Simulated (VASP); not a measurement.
# CaBi2 (I4/mmm) in VASP: a series of runs

CaBi2 is run at these levels: PBE; tasks: single point.

All numbers are computed with VASP 6.6.1; they aren't measurements. Logs are shortened: lines on timing, memory, paths and dates and some standing lists are left out, and cuts for length are marked.

## Step 1: The cell of the first run

It takes space group I4/mmm (No. 139, tetragonal). Conventional cell: a = 5.864 Å, b = 5.864 Å, c = 6.394 Å, α = 90.00°, β = 90.00°, γ = 90.00°. Ca (site symmetry 4/mmm) has 8 Bi at 3.34 Å within 4.4 Å. Bi (site symmetry -4m2) has 6 Bi at 3.20 to 4.15 Å and 4 Ca at 3.34 Å within 4.2 Å.

## Step 2: Single point, PBE

INCAR reads:

```
SYSTEM = CaBi2
PREC = Accurate
ENCUT = 520
EDIFF = 1E-6
ISMEAR = 0
SIGMA = 0.1
LREAL = .FALSE.
LASPH = .TRUE.
NELM = 100
ALGO = Normal
ISIF = 2
LWAVE = .FALSE.
LCHARG = .TRUE.
GGA = PE
LELF = .TRUE.
LVHAR = .TRUE.
NBANDS = 27
```

KPOINTS reads:

```
Automatic mesh
0
G
  12 12 12
  0 0 0
```

POSCAR reads:

```
CaBi2
1.0
   -2.9321191723      2.9321191723      3.1967795401
    2.9321191723     -2.9321191723      3.1967795401
    2.9321191723      2.9321191723     -3.1967795401
Ca Bi
1 2
Direct
    0.0000000000      0.0000000000      0.0000000000
    0.7500000000      0.2500000000      0.5000000000
    0.2500000000      0.7500000000      0.5000000000
```

Potentials or basis: VASP PAW PBE potentials, release 64 (Ca_sv, Bi_d).

Launch:

```sh
$ cat potpaw_PBE.64/Ca_sv/POTCAR potpaw_PBE.64/Bi_d/POTCAR > POTCAR
$ mpirun -np 1 vasp_std > vasp.out
```

OUTCAR:

```text
SYSTEM = CaBi2
   PREC = Accurate
   ENCUT = 520
   EDIFF = 1E-6
   ISMEAR = 0
   LREAL = .FALSE.
   LASPH = .TRUE.
   NELM = 100
   ISIF = 2
   GGA = PE

 ion  position               nearest neighbor table
   1  0.000  0.000  0.000-   2 3.34   3 3.34   2 3.34   3 3.34   2 3.34   3 3.34   2 3.34   3 3.34

   2  0.750  0.250  0.500-   3 3.20   3 3.20   1 3.34   1 3.34   1 3.34   1 3.34
   3  0.250  0.750  0.500-   2 3.20   2 3.20   1 3.34   1 3.34   1 3.34   1 3.34

  LATTYP: Found a body centered tetragonal cell.
 ALAT       =     5.8642383446
 C/A-ratio  =     1.0902624867

  Lattice vectors:

 A1 = (  -2.9321191723,   2.9321191723,   3.1967795401)
 A2 = (   2.9321191723,  -2.9321191723,   3.1967795401)
 A3 = (   2.9321191723,   2.9321191723,  -3.1967795401)

Analysis of symmetry for initial positions (statically):
=====================================================================
 Subroutine PRICEL returns:
 Original cell was already a primitive cell.

 Routine SETGRP: Setting up the symmetry group for a
 body centered tetragonal supercell.

 Subroutine GETGRP returns: Found 16 space group operations
 (whereof 16 operations were pure point group operations)
 out of a pool of 16 trial point group operations.

The static configuration has the point symmetry D_4h.

Analysis of symmetry for dynamics (positions and initial velocities):
=====================================================================
 Subroutine PRICEL returns:
 Original cell was already a primitive cell.

 Routine SETGRP: Setting up the symmetry group for a
 body centered tetragonal supercell.

 Subroutine GETGRP returns: Found 16 space group operations
 (whereof 16 operations were pure point group operations)
 out of a pool of 16 trial point group operations.

The dynamic configuration has the point symmetry D_4h.

 Subroutine INISYM returns: Found 16 space group operations
 (whereof 16 operations are pure point group operations),
 and found     1 'primitive' translations

----------------------------------------------------------------------------------------

                                     Primitive cell

  volume of cell :     109.9350

  direct lattice vectors                    reciprocal lattice vectors
    -2.932119172  2.932119172  3.196779540     0.000000000  0.170525129  0.156407407
     2.932119172 -2.932119172  3.196779540     0.170525129  0.000000000  0.156407407
     2.932119172  2.932119172 -3.196779540     0.170525129  0.170525129  0.000000000

  length of vectors
     5.235842350  5.235842350  5.235842350     0.231391652  0.231391652  0.241158950

  position of ions in fractional coordinates (direct lattice)
     0.000000000  0.000000000  0.000000000
     0.750000000  0.250000000  0.500000000
     0.250000000  0.750000000  0.500000000

  ion indices of the primitive-cell ions
   primitive index   ion index
                 1           1
                 2           2
                 3           3

----------------------------------------------------------------------------------------

 KPOINTS: Automatic mesh

Automatic generation of k-mesh.
 Grid dimensions read from file:
 generate k-points for:   12   12   12

 Generating k-lattice:

  Cartesian coordinates                     Fractional coordinates (reciprocal lattice)
     0.000000000  0.014210427  0.013033951     0.083333333 -0.000000000  0.000000000
     0.014210427  0.000000000  0.013033951    -0.000000000  0.083333333  0.000000000
     0.014210427  0.014210427  0.000000000     0.000000000  0.000000000  0.083333333

  Length of vectors
     0.019282638  0.019282638  0.020096579

  Shift w.r.t. Gamma in fractional coordinates (k-lattice)
     0.000000000  0.000000000  0.000000000

 Subroutine IBZKPT returns following result:
 ===========================================

 Found    163 irreducible k-points:

 Following reciprocal coordinates:
            Coordinates               Weight
  0.000000  0.000000  0.000000      1.000000
  0.083333  0.000000  0.000000      8.000000
  0.166667  0.000000  0.000000      8.000000
  0.250000  0.000000 -0.000000      8.000000
  0.333333  0.000000  0.000000      8.000000
  0.416667  0.000000 -0.000000      8.000000
[... 16 lines left out ...]
  0.500000  0.166667 -0.000000     16.000000
 -0.416667  0.166667  0.000000     16.000000
 [... further k-points ...]
   k-points           NKPTS =    163   k-points in BZ     NKDIM =    163   number of bands    NBANDS=     27
   number of dos      NEDOS =    301   number of ions     NIONS =      3
   total plane-waves  NPLWV =  64000
   dimension x,y,z NGX =    40 NGY =   40 NGZ =   40
   dimension x,y,z NGXF=    80 NGYF=   80 NGZF=   80
   ions per type =               1   2
   NGX,Y,Z   is equivalent  to a cutoff of  12.70, 12.70, 12.70 a.u.
   NGXF,Y,Z  is equivalent  to a cutoff of  25.40, 25.40, 25.40 a.u.
 SYSTEM =  CaBi2
   PREC   = accura    normal or accurate (medium, high low for compatibility)
   ISTART =      0    job   : 0-new  1-cont  2-samecut
   ICHARG =      2    charge: 1-file 2-atom 10-const
   ISPIN  =      1    spin polarized calculation?
   LNONCOLLINEAR =      F non collinear calculations
   LSORBIT =      F    spin-orbit coupling
   LASPH  =      T    aspherical Exc in radial PAW
   ENCUT  =  520.0 eV  38.22 Ry    6.18 a.u.   9.74  9.74  9.74*2*pi/ulx,y,z
   NELM   =    100;   NELMIN=  2; NELMDL= -5     # of ELM steps
   EDIFF  = 0.1E-05   stopping-criterion for ELM
   LREAL  =      F    real-space projection
   EDIFFG = 0.1E-04   stopping-criterion for IOM
   NSW    =      0    number of steps for IOM
   IBRION =     -1    ionic relax: 0-MD 1-quasi-New 2-CG
   NFREE  =      0    steps in history (QN), initial steepest desc. (CG)
   ISIF   =      2    stress and relaxation
   ISYM   =      2    0-nonsym 1-usesym 2-fastsym
   POTIM  = 0.5000    time-step for ionic-motion
   TEBEG  =    0.0;   TEEND  =   0.0 temperature during run
   PSTRESS=    0.0 pullay stress
   NELECT =      40.0000    total number of electrons
   NUPDOWN=      -1.0000    fix difference up-down
   EMIN   =  10.00;   EMAX   =-10.00  energy-range for DOS
   EFERMI =   0.00;   METHOD = LEGACY
   ISMEAR =     0;   SIGMA  =   0.10  broadening in eV -4-tet -1-fermi 0-gaus
   EFERMI_NEDOS =   21; number of points for ismear=-14 and -15
   IALGO  =     38    algorithm
   IMIX   =      4    mixing-type and parameters
     AMIX     =   0.40;   BMIX     =  1.00
     AMIX_MAG =   1.60;   BMIX_MAG =  1.00
  volume/ion in A,a.u.               =      36.64       247.29
  Fermi-wavevector in a.u.,A,eV,Ry     =   1.168735  2.208590 18.584774  1.365942
  Thomas-Fermi vector in A             =   2.305218
   LORBIT       =      0    0 simple, 1 ext, 2 COOP (PROOUT), +10 PAW based schemes
   GGA     = PE    functional components
   LHFCALC =     F    Hartree Fock is set to
   AEXX    =    0.0000 exact exchange contribution
   IVDW    =     0    specifies the selected vdW correction
   LEPSILON=     F    determine dielectric tensor
   LRPA    =     F    only Hartree local field effects (RPA)
 non-spin polarized calculation
 Gauss-broadening in eV      SIGMA  =   0.10
  energy-cutoff  :      520.00
  volume of cell :      109.93
 maximum number of plane-waves:      2986
   NGX = 19   NGY = 19   NGZ = 19

 number of electron      40.0000004 magnetization

 Free energy of the ion-electron system (eV)
  ---------------------------------------------------
  ext. energy  EPLUGINS =         0.00000000
  ---------------------------------------------------
  free energy    TOTEN  =       -10.61823841 eV

  energy without entropy =      -10.60621771  energy(sigma->0) =      -10.61222806

 E-fermi :   4.2738     XC(G=0):  -8.8362

 val. band max:        4.2728701244   @ k =  -0.1667   0.1667   0.0000
 cond. band min:       4.2760393637   @ k =  -0.1667   0.3333   0.1667
 fundamental gap:      0.0031692393
 Fermi energy:         4.2737621675

 k-point     1 :       0.0000    0.0000    0.0000
  band No.  band energies     occupation
      1     -36.8312      2.00000
      2     -18.1883      2.00000
      3     -18.1193      2.00000
      4     -18.1193      2.00000
      5     -18.0521      2.00000
      6     -17.9315      2.00000
[... 19 lines left out ...]
     26       8.5294      0.00000
     27       8.7568      0.00000

 k-point     2 :       0.0833    0.0000    0.0000
  band No.  band energies     occupation
      1     -36.8312      2.00000
      2     -18.1827      2.00000
      3     -18.1166      2.00000
      4     -18.1143      2.00000
      5     -18.0488      2.00000
      6     -17.9316      2.00000
[... 19 lines left out ...]
     26       8.5731      0.00000
     27       8.8408      0.00000

 k-point     3 :       0.1667    0.0000    0.0000
  band No.  band energies     occupation
      1     -36.8311      2.00000
      2     -18.1660      2.00000
      3     -18.1089      2.00000
      4     -18.1003      2.00000
      5     -18.0390      2.00000
      6     -17.9403      2.00000
[... 19 lines left out ...]
     26       8.6051      0.00000
     27       8.7004      0.00000

 k-point     4 :       0.2500    0.0000   -0.0000
  band No.  band energies     occupation
      1     -36.8311      2.00000
      2     -18.1394      2.00000
      3     -18.0970      2.00000
      4     -18.0803      2.00000
      5     -18.0230      2.00000
      6     -17.9529      2.00000
[... 19 lines left out ...]
     26       8.9032      0.00000
     27       8.9156      0.00000
[... 516 lines left out ...]
      4     -18.0335      2.00000
      5     -18.0027      2.00000
      6     -17.9756      2.00000
[... 19 lines left out ...]
     26       8.9396      0.00000
     27       9.0165      0.00000

 k-point    23 :       0.5000    0.1667   -0.0000
  band No.  band energies     occupation
      1     -36.8310      2.00000
      2     -18.0985      2.00000
      3     -18.0680      2.00000
      4     -18.0345      2.00000
      5     -18.0011      2.00000
      6     -17.9703      2.00000
[... 19 lines left out ...]
     26       9.0254      0.00000
     27       9.0521      0.00000

 k-point    24 :      -0.4167    0.1667    0.0000
  band No.  band energies     occupation
      1     -36.8310      2.00000
      2     -18.1351      2.00000
      3     -18.0817      2.00000
      4     -18.0493      2.00000
      5     -17.9998      2.00000
      6     -17.9777      2.00000
[... 19 lines left out ...]
     26       8.9840      0.00000
     27       9.1830      0.00000

 [... further k-points ...]
[... 5 lines left out ...]
  --------------------------------------------------------------------------------------
  -------------------------------------------------------------------------------------
  Total       -0.0135215     -0.0135215     -0.0444312      0.0000000      0.0000000      0.0000000
  in kB       -0.1970612     -0.1970612     -0.6475348      0.0000000      0.0000000      0.0000000
  external PRESSURE =      -0.3472191 kB  Pullay stress =       0.0000000 kB

 VOLUME and BASIS-vectors are now :
 -----------------------------------------------------------------------------
  energy-cutoff  :      520.00
  volume of cell :      109.93
      direct lattice vectors                 reciprocal lattice vectors
    -2.932119172  2.932119172  3.196779540     0.000000000  0.170525129  0.156407407
     2.932119172 -2.932119172  3.196779540     0.170525129  0.000000000  0.156407407
     2.932119172  2.932119172 -3.196779540     0.170525129  0.170525129  0.000000000

 POSITION                                       TOTAL-FORCE (eV/Angst)
 -----------------------------------------------------------------------------------
      0.00000      0.00000      0.00000         0.000000     -0.000000     -0.000000
      0.00000      2.93212      1.59839         0.000000      0.000000      0.000000
      2.93212      0.00000      1.59839        -0.000000     -0.000000     -0.000000
 -----------------------------------------------------------------------------------
    total drift:                                0.000000      0.000000     -0.000000

  FREE ENERGIE OF THE ION-ELECTRON SYSTEM (eV)
  ---------------------------------------------------
  free  energy   TOTEN  =       -10.6182384142 eV

  energy  without entropy=      -10.6062177051  energy(sigma->0) =      -10.61222806
```

Wall time 3.1 min (1 thread of Intel Xeon 6975P-C (Granite Rapids), shared host); peak memory 0.56 GiB.

Results:

```
Free energy            : -10.6182 eV
Pressure               : 0.0 GPa
Band gap on the k mesh : zero (bands 20 and 21 overlap by 1.97 eV)
```

Caveat: spin-orbit coupling is left out, which moves the levels of the heavy elements.

## Step 3: Single point, PBE

INCAR reads:

```
  PREC = Accurate
  ENCUT = 520
  EDIFF = 1E-7
  ISMEAR = 0
  SIGMA = 0.1
  LREAL = False
  LASPH = True
  NELM = 100
  ALGO = Normal
  ISIF = 2
  LWAVE = False
  LCHARG = False
  GGA = PE
  NBANDS = 27
```

KPOINTS reads:

```
regular mesh
0
Gamma
  12 12 12
```

POSCAR is that of step 2.

Potentials or basis: VASP PAW PBE potentials, release 64 (Ca_sv, Bi_d).

Launch:

```sh
$ cat potpaw_PBE.64/Ca_sv/POTCAR potpaw_PBE.64/Bi_d/POTCAR > POTCAR
$ mpirun -np 1 vasp_std > vasp.out
```

OUTCAR:

```text
PREC = Accurate
   ENCUT = 520
   EDIFF = 1E-7
   ISMEAR = 0
   LREAL = False
   LASPH = True
   NELM = 100
   ISIF = 2
   GGA = PE

 ion  position               nearest neighbor table
   1  0.000  0.000  0.000-   2 3.34   3 3.34   2 3.34   3 3.34   2 3.34   3 3.34   2 3.34   3 3.34

   2  0.750  0.250  0.500-   3 3.20   3 3.20   1 3.34   1 3.34   1 3.34   1 3.34
   3  0.250  0.750  0.500-   2 3.20   2 3.20   1 3.34   1 3.34   1 3.34   1 3.34

  LATTYP: Found a body centered tetragonal cell.
 ALAT       =     5.8642383446
 C/A-ratio  =     1.0902624867

  Lattice vectors:

 A1 = (  -2.9321191723,   2.9321191723,   3.1967795401)
 A2 = (   2.9321191723,  -2.9321191723,   3.1967795401)
 A3 = (   2.9321191723,   2.9321191723,  -3.1967795401)

Analysis of symmetry for initial positions (statically):
=====================================================================
 Subroutine PRICEL returns:
 Original cell was already a primitive cell.

 Routine SETGRP: Setting up the symmetry group for a
 body centered tetragonal supercell.

 Subroutine GETGRP returns: Found 16 space group operations
[... 161 lines left out ...]
  ext. energy  EPLUGINS =         0.00000000
  ---------------------------------------------------
  free energy    TOTEN  =       -10.61823836 eV

  energy without entropy =      -10.60621775  energy(sigma->0) =      -10.61222806

 E-fermi :   4.2738     XC(G=0):  -8.8361

 val. band max:        4.2728930189   @ k =  -0.1667   0.1667   0.0000
 cond. band min:       4.2760675337   @ k =  -0.1667   0.3333   0.1667
 fundamental gap:      0.0031745148
 Fermi energy:         4.2737826532

 k-point     1 :       0.0000    0.0000    0.0000
  band No.  band energies     occupation
      1     -36.8314      2.00000
      2     -18.1883      2.00000
      3     -18.1194      2.00000
      4     -18.1194      2.00000
      5     -18.0521      2.00000
      6     -17.9315      2.00000
[... 709 lines left out ...]
     26       8.9839      0.00000
     27       9.1829      0.00000

 [... further k-points ...]
[... 5 lines left out ...]
  --------------------------------------------------------------------------------------
  -------------------------------------------------------------------------------------
  Total       -0.0107546     -0.0107546     -0.0416742      0.0000000     -0.0000000     -0.0000000
  in kB       -0.1567362     -0.1567362     -0.6073544      0.0000000     -0.0000000     -0.0000000
  external PRESSURE =      -0.3069422 kB  Pullay stress =       0.0000000 kB

 VOLUME and BASIS-vectors are now :
 -----------------------------------------------------------------------------
  energy-cutoff  :      520.00
  volume of cell :      109.93
      direct lattice vectors                 reciprocal lattice vectors
    -2.932119172  2.932119172  3.196779540     0.000000000  0.170525129  0.156407407
     2.932119172 -2.932119172  3.196779540     0.170525129  0.000000000  0.156407407
     2.932119172  2.932119172 -3.196779540     0.170525129  0.170525129  0.000000000

 POSITION                                       TOTAL-FORCE (eV/Angst)
 -----------------------------------------------------------------------------------
      0.00000      0.00000      0.00000         0.000000      0.000000      0.000000
      0.00000      2.93212      1.59839        -0.000000      0.000000     -0.000000
      2.93212      0.00000      1.59839         0.000000     -0.000000     -0.000000
 -----------------------------------------------------------------------------------
    total drift:                                0.000000      0.000000     -0.000000

  FREE ENERGIE OF THE ION-ELECTRON SYSTEM (eV)
  ---------------------------------------------------
  free  energy   TOTEN  =       -10.6182383609 eV

  energy  without entropy=      -10.6062177535  energy(sigma->0) =      -10.61222806
```

Wall time 3.5 min (1 thread of Intel Xeon 6975P-C (Granite Rapids), shared host); peak memory 0.56 GiB.

Results:

- Free energy: -10.6182 eV
- Pressure: 0.0 GPa
- Band gap on the k mesh: zero (bands 20 and 21 overlap by 1.97 eV)

Caveat: spin-orbit coupling is left out, which moves the levels of the heavy elements.
